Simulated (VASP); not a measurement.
# MoF6 in VASP: single point with HSE06+D3(BJ)

Aim: the single point of MoF6 with HSE06+D3(BJ).

All numbers are computed with VASP 6.6.1; they aren't measurements. Logs are shortened: lines on timing, memory, paths and dates and some standing lists are left out, and cuts for length are marked.

### 1 The cell of the first run

The cell holds a molecule in a box, 7 atoms: a = 14.000 Å, b = 14.300 Å, c = 14.600 Å, α = 90.00°, β = 90.00°, γ = 90.00°.

### 2 Single point, HSE06+D3(BJ)

Input file POSCAR:

```
MoF6
1.0
   14.0000000000      0.0000000000      0.0000000000
    0.0000000000     14.3000000000      0.0000000000
    0.0000000000      0.0000000000     14.6000000000
Mo F
1 6
Direct
    0.5001800000      0.5001700000      0.4989400000
    0.4983400000      0.5006900000      0.3726400000
    0.5025600000      0.4993600000      0.6252300000
    0.6318700000      0.5014700000      0.4970900000
    0.3684600000      0.4993400000      0.5011900000
    0.4987400000      0.6291300000      0.4993500000
    0.5008100000      0.3712200000      0.4981600000
```

Input file INCAR.step1:

```
SYSTEM = MoF6
PREC = Accurate ; ENCUT = 520
EDIFF = 1E-5 ; ISMEAR = -1
SIGMA = 0.01 ; LREAL = .False.
LASPH = .True. ; NELM = 100
ALGO = Normal ; ISIF = 2
LWAVE = .True. ; GGA = PE
NBANDS = 37 ; LUSENCCL = .False.
```

Input file INCAR.step2:

```
SYSTEM = MoF6
PREC = Accurate ; ENCUT = 520
EDIFF = 1E-7 ; ISMEAR = -1
SIGMA = 0.01 ; LREAL = .False.
LASPH = .True. ; NELM = 100
ALGO = Normal ; ISIF = 2
LWAVE = .False. ; LCHARG = .True.
GGA = PE ; LHFCALC = .True.
HFSCREEN = 0.2079 ; PRECFOCK = Fast
IVDW = 12 ; VDW_S6 = 1.0
VDW_S8 = 2.31 ; VDW_A1 = 0.383
VDW_A2 = 5.685 ; LELF = .True.
LVHAR = .True. ; ISTART = 1
NBANDS = 37 ; LUSENCCL = .False.
```

Input file KPOINTS:

```
Automatic mesh
0
Gamma
  1 1 1
  0 0 0
```

Potentials or basis: VASP PAW PBE potentials, release 64 (Mo_sv, F).

Started as:

```console
$ cat potpaw_PBE.64/Mo_sv/POTCAR potpaw_PBE.64/F/POTCAR > POTCAR
$ cp INCAR.step1 INCAR
$ mpirun -np 1 vasp_gam > vasp.out
$ cp INCAR.step2 INCAR
$ mpirun -np 1 vasp_gam > vasp.out
```

OUTCAR:

```text
SYSTEM = MoF6
   PREC = Accurate
   ENCUT = 520
   EDIFF = 1E-7
   ISMEAR = -1
   LREAL = .False.
   LASPH = .True.
   NELM = 100
   ISIF = 2
   GGA = PE
   LHFCALC = .True.
   HFSCREEN = 0.2079
   PRECFOCK = Fast
   IVDW = 12
   ISTART = 1
 IVDW          = 12

 ion  position               nearest neighbor table
   1  0.500  0.500  0.499-   4 1.84   7 1.84   3 1.84   2 1.84   6 1.84   5 1.84
   2  0.498  0.501  0.373-   1 1.84
   3  0.503  0.499  0.625-   1 1.84
   4  0.632  0.501  0.497-   1 1.84
   5  0.368  0.499  0.501-   1 1.84
   6  0.499  0.629  0.499-   1 1.84
   7  0.501  0.371  0.498-   1 1.84

  LATTYP: Found a simple orthorhombic cell.
 ALAT       =    14.0000000000
 B/A-ratio  =     1.0214285714
 C/A-ratio  =     1.0428571429

  Lattice vectors:

 A1 = (  14.0000000000,   0.0000000000,   0.0000000000)
 A2 = (   0.0000000000,  14.3000000000,   0.0000000000)
 A3 = (   0.0000000000,   0.0000000000,  14.6000000000)

Analysis of symmetry for initial positions (statically):
=====================================================================
 Subroutine PRICEL returns:
 Original cell was already a primitive cell.

 Routine SETGRP: Setting up the symmetry group for a
 simple orthorhombic supercell.

 Subroutine GETGRP returns: Found  1 space group operations
 (whereof  1 operations were pure point group operations)
 out of a pool of  8 trial point group operations.

The static configuration has the point symmetry C_1 .

Analysis of symmetry for dynamics (positions and initial velocities):
=====================================================================
 Subroutine PRICEL returns:
 Original cell was already a primitive cell.

 Routine SETGRP: Setting up the symmetry group for a
 simple orthorhombic supercell.

 Subroutine GETGRP returns: Found  1 space group operations
 (whereof  1 operations were pure point group operations)
 out of a pool of  8 trial point group operations.

The dynamic configuration has the point symmetry C_1 .

 Subroutine INISYM returns: Found  1 space group operations
 (whereof  1 operations are pure point group operations),
 and found     1 'primitive' translations

[... 85 lines left out ...]
   NFREE  =      0    steps in history (QN), initial steepest desc. (CG)
   ISIF   =      2    stress and relaxation
   ISYM   =      3    0-nonsym 1-usesym 2-fastsym
   POTIM  = 0.5000    time-step for ionic-motion
   TEBEG  =    0.0;   TEEND  =   0.0 temperature during run
   PSTRESS=    0.0 pullay stress
   NELECT =      56.0000    total number of electrons
   NUPDOWN=      -1.0000    fix difference up-down
   EMIN   =  10.00;   EMAX   =-10.00  energy-range for DOS
   EFERMI =   0.00;   METHOD = LEGACY
   ISMEAR =    -1;   SIGMA  =   0.01  broadening in eV -4-tet -1-fermi 0-gaus
   EFERMI_NEDOS =   21; number of points for ismear=-14 and -15
   IALGO  =     38    algorithm
   IMIX   =      1    mixing-type and parameters
     AMIX     =   0.40;   BMIX     =  1.00
     AMIX_MAG =   1.60;   BMIX_MAG =  1.00
  volume/ion in A,a.u.               =     417.56      2817.83
  Fermi-wavevector in a.u.,A,eV,Ry     =   0.438058  0.827810  2.610890  0.191895
  Thomas-Fermi vector in A             =   1.411302
   LORBIT       =      0    0 simple, 1 ext, 2 COOP (PROOUT), +10 PAW based schemes
   GGA     = PE    functional components
   LHFCALC =     T    Hartree Fock is set to
   PRECFOCK=fast      Normal, Fast or Accurate (Low or Medium for compatibility)
   ENCUT4O =  -1.0   cutoff for four orbital integrals eV
   NKREDX  =     1    reduce k-point grid by
   NKREDY  =     1    reduce k-point grid by
   NKREDZ  =     1    reduce k-point grid by
   AEXX    =    0.2500 exact exchange contribution
   HFSCREEN=    0.2079 screening length (either q_TF or 0.3 A-1)
   HFSCREENC=   0.2079 screening length for correlation (either q_TF or 0.3 A-1)
   ENCUTFOCK=  -1.0 apply spherical cutoff to Coloumb kernel
   IVDW    =    12    specifies the selected vdW correction
   LEPSILON=     F    determine dielectric tensor
   LRPA    =     F    only Hartree local field effects (RPA)
 non-spin polarized calculation
  energy-cutoff  :      520.00
  volume of cell :     2922.92
 maximum number of plane-waves:     39342
 NGX is ok and might be reduce to   108
  NGX = 54; NGY = 56; NGZ = 56

 number of electron      55.9999979 magnetization

 Free energy of the ion-electron system (eV)
  ---------------------------------------------------
  ext. energy  EPLUGINS =         0.00000000
  ---------------------------------------------------
  free energy    TOTEN  =       -49.91852845 eV

  energy without entropy =      -49.91852845  energy(sigma->0) =      -49.91852845

 E-fermi : -11.8344     XC(G=0):  -0.4332

 val. band max:      -12.0961451527   @ k =   0.0000   0.0000   0.0000
 cond. band min:      -6.0798049683   @ k =   0.0000   0.0000   0.0000
 fundamental gap:      6.0163401844
 Fermi energy:       -11.8344260650

 k-point     1 :       0.0000    0.0000    0.0000
  band No.  band energies     occupation
      1     -76.5327      2.00000
      2     -49.2483      2.00000
      3     -49.2480      2.00000
      4     -49.2480      2.00000
      5     -33.9531      2.00000
      6     -33.9171      2.00000
[... 29 lines left out ...]
     36       0.6293      0.00000
     37       0.6499      0.00000

------------------------ aborting loop because EDIFF is reached ----------------------------------------

 Edisp (eV)   -0.09523

 E8    (eV) :    -0.0523

  FORCE on cell =-STRESS in cart. coord.  units (eV):
  Direction    XX          YY          ZZ          XY          YZ          ZX
  --------------------------------------------------------------------------------------
  -------------------------------------------------------------------------------------
  Total      -3.13784    -3.14642    -3.13507    -0.00808     0.01368     0.00468
  in kB      -1.71998    -1.72469    -1.71847    -0.00443     0.00750     0.00257
  external pressure =       -1.72 kB  Pullay stress =        0.00 kB

 VOLUME and BASIS-vectors are now :
 -----------------------------------------------------------------------------
  energy-cutoff  :      520.00
  volume of cell :     2922.92
      direct lattice vectors                 reciprocal lattice vectors
    14.000000000  0.000000000  0.000000000     0.071428571  0.000000000  0.000000000
     0.000000000 14.300000000  0.000000000     0.000000000  0.069930070  0.000000000
     0.000000000  0.000000000 14.600000000     0.000000000  0.000000000  0.068493151

 POSITION                                       TOTAL-FORCE (eV/Angst)
 -----------------------------------------------------------------------------------
      7.00252      7.15243      7.28452        -0.019771      0.010876     -0.001311
      6.97676      7.15987      5.44054         0.011335     -0.005485      0.802741
      7.03584      7.14085      9.12836        -0.019246      0.009663     -0.800348
      8.84618      7.17102      7.25751        -0.799415     -0.015303      0.013640
      5.15844      7.14056      7.31737         0.807851      0.002967     -0.022537
      6.98236      8.99656      7.29051         0.016340     -0.810121      0.002319
      7.01134      5.30845      7.27314         0.002905      0.807403      0.005497
 -----------------------------------------------------------------------------------
    total drift:                               -0.000875     -0.000781      0.012867

  FREE ENERGIE OF THE ION-ELECTRON SYSTEM (eV)
  ---------------------------------------------------
  free  energy   TOTEN  =       -50.0137618433 eV

  energy  without entropy=      -50.0137618432  energy(sigma->0) =      -50.01376184
```

It took 4.2 min on 1 × NVIDIA H100 80GB with 1 thread of AMD EPYC 7R13 (Zen 3), shared host; peak memory 2.2 GiB.

Results:

- Free energy: -50.0138 eV
- Largest force: 0.810 eV/Å
- Gap between the frontier levels: 6.02 eV
- Dispersion energy per atom: -0.014 eV

Forces on the atoms (eV/Å):
```
Mo  -0.020  0.011 -0.001
F    0.011 -0.005  0.803
F   -0.019  0.010 -0.800
F   -0.799 -0.015  0.014
F    0.808  0.003 -0.023
F    0.016 -0.810  0.002
F    0.003  0.807  0.005
```

Levels at points of the mesh, in eV from the valence-band top:
| k point | band 24 | band 25 | band 26 | band 27 | band 28 | band 29 | band 30 | band 31 | band 32 | band 33 |
| --- | --- | --- | --- | --- | --- | --- | --- | --- | --- | --- |
| (0.00, 0.00, 0.00) | -0.61 | -0.61 | 0.00 | 0.00 | 0.00 | 6.02 | 6.02 | 6.02 | 10.74 | 10.74 |

Caveat: the PAW data sets were made with another functional, which shifts forces and pressure a little.
